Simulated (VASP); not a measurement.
Input:

```xyz
4
Lattice="1.6190 -2.8041 0.0000 1.6190 2.8041 0.0000 0.0000 0.0000 5.2238" Properties=species:S:1:pos:R:3 pbc="T T T"
Zn     1.6190    -0.9347     2.6199
Zn     1.6190     0.9347     0.0080
O      1.6190    -0.9347     4.5994
O      1.6190     0.9347     1.9875
```

Level of theory: PBEsol GGA, VASP's PBE PAW potentials (set 64) (plane waves; VASP). Run with 600 eV cut-off, 8×8×4 Γ-centred mesh, Gaussian smearing of 0.050 eV, potentials Zn O.

Each relaxation starts from this cell; other phases were not tried.

### Question
The cell is relaxed at 10 GPa. What happens?

### Answer
The volume per atom goes from 11.86 to 11.15 Å³ (-5.9 %), and the cell becomes a = b = 3.172 Å, c = 5.119 Å, α = β = 90.00°, γ = 120.00°, space group P6_3mc.

### Question
The cell is relaxed at 30 GPa. What happens?

### Answer
The volume per atom goes from 11.86 to 10.21 Å³ (-13.9 %), and the cell becomes a = b = 3.0803 Å, c = 4.9705 Å, α = β = 90.00°, γ = 120.00°, space group P6_3mc.

Failed runs are left out, and for metals the shear rows, which the mesh's noise covers.

The compound is ZnO in the wurtzite structure.
